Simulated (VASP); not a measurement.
# Ca(100), as cut: electronic structure

How does Ca(100) behave as a surface?

Calculated with VASP 6.6.1; LDA; plane waves and PAW (Ca_pv).

## Step 1: The structure

The cell holds 7 atoms: 7 Ca. Its edges and angles: a = 3.946 Å, b = 3.946 Å, c = 34.740 Å, α = 90.0°, β = 90.0°, γ = 90.0°. Vacuum lies along c.

## Step 2: Potential and states of the slab

A static run writes the electrostatic potential without exchange and correlation (LVHAR), which is flat in the vacuum and gives the level to count from. The dipole correction cancels the field that unlike faces would set up across the vacuum.

The input, INCAR:

```
SYSTEM = Ca
PREC = Normal
ENCUT = 300
EDIFF = 1E-06
NELM = 120
ISMEAR = -1
SIGMA = 0.1
LREAL = .FALSE.
ALGO = Fast
GGA = CA
NBANDS = 46
LORBIT = 11
LWAVE = .FALSE.
LCHARG = .TRUE.
IDIPOL = 3
LDIPOL = .TRUE.
DIPOL = 0.5 0.5 0.5
LVHAR = .TRUE.
LVACPOTAV = .TRUE.
LELF = .TRUE.
NEDOS = 1500
```

The input, POSCAR:

```
Ca
1.0
    3.9456558390      0.0000000000      0.0000000000
    0.0000000000      3.9456558390      0.0000000000
    0.0000000000      0.0000000000     34.7400000000
Ca
7
Direct
    0.0000000000      0.0000000000      0.2590673575
    0.5000000000      0.5000000000      0.3393782383
    0.0000000000      0.0000000000      0.4196891192
    0.5000000000      0.5000000000      0.5000000000
    0.0000000000      0.0000000000      0.5803108808
    0.5000000000      0.5000000000      0.6606217617
    0.0000000000      0.0000000000      0.7409326425
```

The input, KPOINTS:

```
Automatic mesh
0
Gamma
10 10 1
0 0 0
```

The input, KPOINTS_OPT:

```
Line mode
14
Line-mode
Reciprocal
  0.50000000   0.50000000   0.00000000 M
  0.00000000   0.00000000   0.00000000 GAMMA

  0.00000000   0.00000000   0.00000000 GAMMA
  0.00000000   0.50000000   0.00000000 X

  0.00000000   0.50000000   0.00000000 X
  0.50000000   0.50000000   0.00000000 M
```

The projector-augmented-wave data sets are Ca_pv (LDA family, release 64).

On the command line:

```
$ mpirun -np 2 vasp_std
```

Output:

```text
[banner, memory and clock lines left out]
running    2 mpi-ranks, on    1 nodes
 distrk:  each k-point on    2 cores,    1 groups
 distr:  one band on    1 cores,    2 groups

 POSCAR found type information on POSCAR Ca
 POSCAR found :  1 types and       7 ions
 LDA part: xc-table for (Slater(with rela. corr.)+CA(PZ))
 , standard interpolation
 POSCAR, INCAR and KPOINTS ok, starting setup
 FFT: planning ... GRIDC
 FFT: planning ... GRID_SOFT
 FFT: planning ... GRID
 WAVECAR not read
 entering main loop
       N       E                     dE             d eps       ncg     rms          rms(c)
DAV:   1     0.528538564935E+03    0.52854E+03   -0.17412E+04  2290   0.114E+03
DAV:   2     0.888342006536E+02   -0.43970E+03   -0.43395E+03  1940   0.414E+02
DAV:   3    -0.650474547634E+01   -0.95339E+02   -0.94020E+02  2602   0.173E+02
DAV:   4    -0.148154550114E+02   -0.83107E+01   -0.82467E+01  2904   0.592E+01
DAV:   5    -0.152815365345E+02   -0.46608E+00   -0.46522E+00  2944   0.149E+01    0.264E+00
RMM:   6    -0.177992330343E+02   -0.25177E+01   -0.36220E+00  2979   0.915E+00    0.536E+00
RMM:   7    -0.144908155105E+02    0.33084E+01   -0.36012E-01  2600   0.568E+00    0.121E+00
RMM:   8    -0.143924414584E+02    0.98374E-01   -0.40914E-01  3209   0.278E+00    0.541E-01
RMM:   9    -0.143868487132E+02    0.55927E-02   -0.11101E-01  3294   0.150E+00    0.275E-01
RMM:  10    -0.143865992755E+02    0.24944E-03   -0.26980E-02  3208   0.798E-01    0.133E-01
RMM:  11    -0.143868146559E+02   -0.21538E-03   -0.15887E-02  3423   0.399E-01    0.889E-02
RMM:  12    -0.143877408853E+02   -0.92623E-03   -0.35890E-03  3268   0.200E-01    0.288E-02
RMM:  13    -0.143881297832E+02   -0.38890E-03   -0.18390E-03  3423   0.108E-01    0.248E-02
RMM:  14    -0.143887850521E+02   -0.65527E-03   -0.62196E-04  3318   0.674E-02    0.105E-02
RMM:  15    -0.143890442849E+02   -0.25923E-03   -0.36529E-04  3250   0.379E-02    0.713E-03
RMM:  16    -0.143892737774E+02   -0.22949E-03   -0.13019E-04  2729   0.241E-02    0.379E-03
RMM:  17    -0.143893386874E+02   -0.64910E-04   -0.68002E-05  2570   0.197E-02    0.292E-03
WARNING in EDDRMM: call to ZHEGV failed, returncode =   6  3     14
WARNING in EDDRMM: call to ZHEGV failed, returncode =   6  3     13
RMM:  18    -0.143893757906E+02   -0.37103E-04   -0.23404E-05  2489   0.117E-02    0.242E-03
RMM:  19    -0.143893908876E+02   -0.15097E-04   -0.96429E-06  2448   0.126E-02    0.144E-03
RMM:  20    -0.143893962556E+02   -0.53681E-05   -0.53484E-06  2337   0.741E-03    0.994E-04
RMM:  21    -0.143894006128E+02   -0.43572E-05   -0.17707E-06  2177   0.634E-03    0.550E-04
RMM:  22    -0.143894042034E+02   -0.35906E-05   -0.12018E-06  2127   0.682E-03    0.436E-04
RMM:  23    -0.143894074811E+02   -0.32776E-05   -0.68775E-07  2045   0.521E-03    0.226E-04
RMM:  24    -0.143894090358E+02   -0.15547E-05   -0.54143E-07  1969   0.470E-03    0.245E-04
RMM:  25    -0.143894094786E+02   -0.44278E-06   -0.26811E-07  1890   0.425E-03
|                                                                             |
|           W    W    AA    RRRRR   N    N  II  N    N   GGGG   !!!           |
|           W    W   A  A   R    R  NN   N  II  NN   N  G    G  !!!           |
|           W    W  A    A  R    R  N N  N  II  N N  N  G       !!!           |
|           W WW W  AAAAAA  RRRRR   N  N N  II  N  N N  G  GGG   !            |
|           WW  WW  A    A  R   R   N   NN  II  N   NN  G    G                |
|           W    W  A    A  R    R  N    N  II  N    N   GGGG   !!!           |
|                                                                             |
|     Did not find any points to average over, which means that no vacuum     |
|     field-free region was found. Please increase the size of  your cell     |
|     in the dimension of the dipole correction to obtain accurate            |
|     workfunction values.                                                    |
|                                                                             |

   1 F= -.14389409E+02 E0= -.14240815E+02  d E =-.297189E+00
 Start KPOINTS_OPT (optional k-point list driver)
k-point batch [1-21\42]
       N       E                     dE             ncg
DAV:   1    -0.930488502047E+04   -0.20446E+05     2218
DAV:   2    -0.186644241376E+05   -0.93595E+04     1932
DAV:   3    -0.207480459560E+05   -0.20836E+04     2410
DAV:   4    -0.209277903075E+05   -0.17974E+03     2808
DAV:   5    -0.209401343090E+05   -0.12344E+02     3064
DAV:   6    -0.209405548241E+05   -0.42052E+00     3280
DAV:   7    -0.209405705155E+05   -0.15691E-01     3224
DAV:   8    -0.209405717465E+05   -0.12309E-02     3376
DAV:   9    -0.209405718203E+05   -0.73844E-04     3216
DAV:  10    -0.209405718255E+05   -0.52308E-05     2200
DAV:  11    -0.209405718263E+05   -0.72717E-06     1728
k-point batch [22-42\42]
       N       E                     dE             ncg
DAV:   1    -0.974940478367E+04   -0.33488E+05     2258
DAV:   2    -0.186199435789E+05   -0.88705E+04     1940
DAV:   3    -0.205619912639E+05   -0.19420E+04     2636
DAV:   4    -0.207285122083E+05   -0.16652E+03     2808
DAV:   5    -0.207391137488E+05   -0.10602E+02     3080
DAV:   6    -0.207394346668E+05   -0.32092E+00     3232
DAV:   7    -0.207394471743E+05   -0.12508E-01     3264
DAV:   8    -0.207394480821E+05   -0.90784E-03     3288
DAV:   9    -0.207394481510E+05   -0.68846E-04     3240
DAV:  10    -0.207394481554E+05   -0.44115E-05     2032
DAV:  11    -0.207394481560E+05   -0.67692E-06     1680
```

The job ended after 4.2 min (2 MPI ranks of Intel Xeon Platinum 8259CL at 2.50GHz (Skylake/Cascade Lake), shared host; peak memory 0.54 GiB; 8.3 min of CPU time).

The logs omit lines about the potential files and the build; timing stands in the text.

OUTCAR, selected parts (step 2):

```text
ion  position               nearest neighbor table
   1  0.000  0.000  0.259-   2 3.95   2 3.95   2 3.95   2 3.95
   2  0.500  0.500  0.339-   1 3.95   1 3.95   1 3.95   1 3.95   3 3.95   3 3.95   3 3.95   3 3.95

  LATTYP: Found a simple tetragonal cell.
 ALAT       =     3.9456558390
 C/A-ratio  =     8.8046199206

 Subroutine GETGRP returns: Found 16 space group operations
 (whereof 16 operations were pure point group operations)

The static configuration has the point symmetry D_4h.

 Found     21 irreducible k-points:

   k-points           NKPTS =     21   k-points in BZ     NKDIM =     21   number of bands    NBANDS=     46

   dimension x,y,z NGX =    18 NGY =   18 NGZ =  150
   dimension x,y,z NGXF=    36 NGYF=   36 NGZF=  300

   ENCUT  =  300.0 eV  22.05 Ry    4.70 a.u.   5.57  5.57 49.06*2*pi/ulx,y,z

   NELECT =      56.0000    total number of electrons

 k-points in reciprocal lattice and weights: Automatic mesh
   0.00000000  0.00000000  0.00000000       0.010
   0.10000000  0.00000000  0.00000000       0.040
   0.20000000  0.00000000  0.00000000       0.040
   0.30000000  0.00000000  0.00000000       0.040
   0.40000000  0.00000000  0.00000000       0.040
   0.50000000  0.00000000  0.00000000       0.020
   0.10000000  0.10000000  0.00000000       0.040
   0.20000000  0.10000000  0.00000000       0.080
   0.30000000  0.10000000  0.00000000       0.080
[...]
0.50000000  0.40000000  0.00000000       0.040
   0.50000000  0.50000000  0.00000000       0.010

 dipolmoment           0.000000      0.000000     -0.000000 electrons x Angstroem

 average (electrostatic) potential at core
       1 -52.1342       2 -51.4924       3 -51.5409       4 -51.5387       5 -51.5409
       6 -51.4924       7 -52.1342

 E-fermi :  -0.1221

 k-point     1 :       0.0000    0.0000    0.0000
  band No.  band energies     occupation
    ...
     24      -3.3443      2.00000
     25      -2.7901      2.00000
     26      -2.1229      2.00000
     27      -1.4314      2.00000
     28      -0.8467      1.99858
     29       0.3267      0.02224
     30       0.3523      0.01725
     31       0.4150      0.00925
     32       0.4903      0.00437
     33       0.6674      0.00075
    ...

 k-point     2 :       0.1000    0.0000    0.0000
  band No.  band energies     occupation
    ...
     24      -3.2393      2.00000
     25      -2.6892      2.00000
     26      -2.0263      2.00000
     27      -1.3386      1.99999
     28      -0.7560      1.99647
     29       0.3639      0.01538
     30       0.3815      0.01292
     31       0.4295      0.00801
     32       0.4896      0.00440
     33       0.6594      0.00081
    ...

 k-point     3 :       0.2000    0.0000    0.0000
  band No.  band energies     occupation
    ...
     24      -2.9333      2.00000
     25      -2.3974      2.00000
     26      -1.7503      2.00000
     27      -1.0763      1.99986
     28      -0.5007      1.95563
     29       0.2902      0.03188
     30       0.3697      0.01451
     31       0.4711      0.00529
     32       0.5486      0.00244
     33       0.5588      0.00220
    ...

  Total       -4.5715121     -4.5715121     -3.9308886      0.0000000      0.0000000      0.0000000
  in kB      -13.5426058    -13.5426058    -11.6448287      0.0000000      0.0000000      0.0000000
  external PRESSURE =     -12.9100135 kB  Pullay stress =       0.0000000 kB

  energy-cutoff  :      300.00
  volume of cell :      540.84
      direct lattice vectors                 reciprocal lattice vectors
     3.945655839  0.000000000  0.000000000     0.253443291  0.000000000  0.000000000
     0.000000000  3.945655839  0.000000000     0.000000000  0.253443291  0.000000000
     0.000000000  0.000000000 34.740000000     0.000000000  0.000000000  0.028785262

 POSITION                                       TOTAL-FORCE (eV/Angst)
 -----------------------------------------------------------------------------------
      0.00000      0.00000      9.00000        -0.000000     -0.000000      0.288754
      1.97283      1.97283     11.79000        -0.000000     -0.000000     -0.086597
      0.00000      0.00000     14.58000        -0.000000      0.000000     -0.001452
      1.97283      1.97283     17.37000        -0.000000     -0.000000      0.000000
      0.00000      0.00000     20.16000         0.000000     -0.000000      0.001452
      1.97283      1.97283     22.95000        -0.000000     -0.000000      0.086597
      0.00000      0.00000     25.74000         0.000000      0.000000     -0.288754
 -----------------------------------------------------------------------------------
    total drift:                                0.000000      0.000000     -0.000000

  FREE ENERGIE OF THE ION-ELECTRON SYSTEM (eV)
  ---------------------------------------------------
  free  energy   TOTEN  =       -14.3894094786 eV

  energy  without entropy=      -14.0922208768  energy(sigma->0) =      -14.24081518

 vacuum level on the upper side and lower side of the slab         2.784         2.784

 total charge
# of ion       s       p       d       tot
------------------------------------------
    1        0.356   6.071   0.217   6.644
    2        0.334   6.095   0.266   6.696
    3        0.337   6.097   0.260   6.694
    4        0.337   6.097   0.260   6.694
    5        0.337   6.097   0.260   6.694
    6        0.334   6.095   0.266   6.696
    7        0.356   6.071   0.217   6.644
--------------------------------------------------
tot          2.392  42.624   1.746  46.762

[... 3 further parts left out ...]
```

Numbers from this step:

```
electronic cycles                          : 25
electrons                                  : 56
free energy (TOTEN)                        : -14.39 eV
energy at zero smearing                    : -14.24 eV
Fermi energy                               : -0.1221 eV
metallic                                   : yes
DOS at the Fermi level                     : 9.095 states/eV/cell
dipole moment                              : 0, 0, 0 e·Å
vacuum levels                              : 2.784, 2.784 eV
work functions of the upper and lower face : 2.906, 2.906 eV
```

The electronic bands at the labelled points (eV, zero at the Fermi level; # counts the bands kept):

| point | #4 | #5 | #6 | #7 | #8 | #9 | #10 | #11 |
| --- | --- | --- | --- | --- | --- | --- | --- | --- |
| M | -0.19 | 0.02 | 0.06 | 0.17 | 0.50 | 0.50 | 0.51 | 0.51 |
| 0.54 of the way | -1.65 | -1.04 | -0.43 | 0.03 | 0.63 | 0.65 | 0.66 | 0.67 |
| Γ | -2.67 | -2.00 | -1.31 | -0.72 | 0.45 | 0.47 | 0.54 | 0.61 |
| 0.54 of the way | -1.98 | -1.35 | -0.70 | -0.13 | 0.19 | 0.29 | 0.48 | 0.64 |
| X | -1.29 | -1.13 | -1.04 | -0.95 | -0.11 | 0.08 | 0.08 | 0.38 |
| 0.46 of the way | -0.85 | -0.64 | -0.57 | -0.38 | -0.05 | 0.17 | 0.20 | 0.45 |
| M | -0.19 | 0.02 | 0.06 | 0.17 | 0.50 | 0.50 | 0.51 | 0.51 |

Means over bins of 0.058 eV. The density of states by energy, zero at the Fermi level; read off at these points; values in states/eV/cell:

```
energy (eV)    total    Ca s     Ca p     Ca d
      -5.00        0       0        0        0
      -4.50   3.0e-4  9.5e-5        0        0
      -4.00    0.149  0.0482  0.00121        0
      -3.50     1.08   0.333   0.0196  0.00207
      -3.00     1.77   0.503   0.0596   0.0134
      -2.50     2.33   0.600    0.112   0.0427
      -2.00     3.18   0.724    0.196    0.124
      -1.50     3.87   0.756    0.274    0.283
      -1.20     4.97   0.892    0.343    0.533
      -1.00     5.27   0.877    0.356    0.704
      -0.50     6.51   0.759    0.445     1.37
       0.00     9.16   0.308    0.907     2.38
       0.50     17.4   0.229     1.10     7.28
       0.65     19.7   0.157     1.21     8.74
       1.00     14.9   0.110    0.855     7.39
       1.50     14.1   0.159    0.486     8.28
       1.75     15.5  0.0818    0.476     9.80
       2.00     12.7  0.0448    0.194     9.07
       2.22     13.4  0.0495    0.121     10.2
       2.50     6.60  0.0486   0.0694     5.09
       3.00    0.375  0.0112  0.00722    0.271
       3.50  0.00322       0        0  0.00187
       4.00        0       0        0        0
```

The planar average of the electrostatic potential oscillates, so the rows of the table below give means over windows of 2.78 Å about each position, cut where the curve ends. Its maxima inside the range that stand out by 2 % of the span (Å: eV): 10.4: 1.04, 13.2: 0.963, 16.0: 0.972, 18.8: 0.972, 21.5: 0.963, 24.3: 1.04. Its minima: 9.0: -5.57, 11.8: -5.23, 14.6: -5.27, 17.4: -5.27, 20.1: -5.27, 22.9: -5.23, 25.7: -5.57.

Zero at the Fermi level. Planar average of the electrostatic potential against height; means over each step:

```csv
height (Å),planar average of the electrostatic potential (eV)
1.39,2.91
4.17,2.90
6.95,1.74
9.73,-2.03
12.51,-1.88
15.29,-1.90
18.07,-1.90
20.85,-1.90
23.63,-1.86
26.41,-1.71
29.19,2.80
31.97,2.91
```

Density of states in the PAW spheres, an atom over height of the layer and energy from the Fermi level.

Ten even steps from '0' (0.00 states/eV) to '9' (1.16 states/eV), each cell a mean:
```
9777779
4444444
2333332
2222222
2222222
1111111
1111111
1011101
0000000
0000000
0000000
0000000
0000000
0000000
0000000
0000000
0000000
0000000
0000000
0000000
0000000
0000000
```
Columns: height of the layer (Å) from 9 to 25.7; rows upwards: energy from the Fermi level (eV) from -7.9 to 0.5.

Force by atom:

```
atom  x (eV/Å)  y (eV/Å)  z (eV/Å)   size
 Ca1     0.000     0.000     0.289  0.289
 Ca2     0.000     0.000    -0.087  0.087
 Ca3     0.000     0.000    -0.001  0.001
 Ca4     0.000     0.000     0.000  0.000
 Ca5     0.000     0.000     0.001  0.001
 Ca6     0.000     0.000     0.087  0.087
 Ca7     0.000     0.000    -0.289  0.289
```

Electrostatic potential energy in the ca plane at fractional y = 0.000, with atoms of Ca within 0.2 Å of it. With pseudopotentials it is smooth inside the atoms' cores, unlike the true potential.

Ten even steps from '0' (-38 eV) to '9' (3 eV), each cell a mean:
```
01479999999974100378999999986200157899999999
24689999999986423689999999987533478999999999
77899999999998777889999999998777789999999999
89999999999999988999999999999988899999999999
99999999999999999999999999999999999999999999
99999999999999999999999999999999999999999999
88999999999998888899999999999888889999999999
56789999999987655789999999998655678999999999
02589999999985201478999999986310368899999999
00479999999974000268999999985100157899999999
```
Columns run along c (16.0 Å, from fractional 0.42 to 0.88 of the cell; values clipped at the 3rd and 97th percentile), rows up along a (3.9 Å). Atoms in or near the plane, at fractional coordinates: Ca at (0.58, 0.00), Ca at (0.74, 0.00).

Valence density in the ca plane at fractional y = 0.000, with atoms of Ca within 0.2 Å of it. It is the smooth field of the valence electrons, not physical close to the nuclei.

Ten steps, logarithmic in the rise over the least value, from '0' (0.0 e/Å³) to '9' (4.3 e/Å³), each cell a mean:
```
98631111111136899742111111125899852000000000
76421111111124677521111111123577631000000000
33211111111112333211111111112233211000000000
11111111111111111111111111111111110000000000
11111111111111111111111111111111110000000000
11111111111111111111111111111111110000000000
22111111111111222111111111111222211000000000
54311111111113455321111111112455421000000000
87521111111125788631111111124788741000000000
99631111111136999742111111125899852000000000
```
Columns run along c (16.0 Å, from fractional 0.42 to 0.88 of the cell), rows up along a (3.9 Å). Atoms in or near the plane, at fractional coordinates: Ca at (0.58, 0.00), Ca at (0.74, 0.00).

ELF in the ca plane at fractional y = 0.000, with atoms of Ca within 0.2 Å of it. It is the smooth field of the valence electrons, not physical close to the nuclei.

Ten even steps from '0' (0.00) to '9' (0.62), each cell a mean:
```
02522799997225101432599998414300351023210000
44314899998313444422699999622444530123210000
32126888888621232125888888742233211343210000
12368877778863212357877778875322245653210000
56788776678887555688876567888777788753210000
33578876678875333578876667887544567753210000
21147888888741121136888788862122113443210000
44215899998412444313799999622344420233210000
13423899997324312432699999514422441123210000
01532799997235000341599998424200252012210000
```
Columns run along c (16.0 Å, from fractional 0.42 to 0.88 of the cell), rows up along a (3.9 Å). Atoms in or near the plane, at fractional coordinates: Ca at (0.58, 0.00), Ca at (0.74, 0.00).

The map of layer states is cut here 0.5 eV above the Fermi level, so it leaves out the states above that.

The vacuum level lies 2.91 eV above the Fermi level at the upper face; both faces agree, as the slab has next to no dipole.

The program found no field-free point at its default tolerance, but its printed level agrees with the flat part of the planar average.

On this mesh the fine structure of the density of states is sampling noise, and high empty states may be cut by the number of bands.

## Step 3: Derived quantities

This step: slab, LDA; plane waves and PAW (VASP 6.6.1).

This step runs nothing: it gathers the runs above.

## Step 4: What came out

| Property | Result |
| --- | --- |
| work function of the clean slab | 2.91 eV |

In words: The work function is 2.91 eV at both faces. No atom was relaxed. The cell in the plane was kept as given and was not relaxed here.

[Lines on the potential files, build, host, timing and source positions are cut from VASP's logs without a mark.]

[Logs are printed without paths, hosts, clocks, repeated set-up lines and the standing remarks that a program may print on its own settings, such as how far it seeks lower states.]

[Hosts, paths, dates, database ids (printed as entryN), source tags and the programs' standing remarks are cut or masked in the printed files.]

[Runs that stopped without an error message from VASP are left out.]

[In band tables of VASP the shares of atoms and orbitals are scaled to a sum of 1 inside the atoms' spheres.]
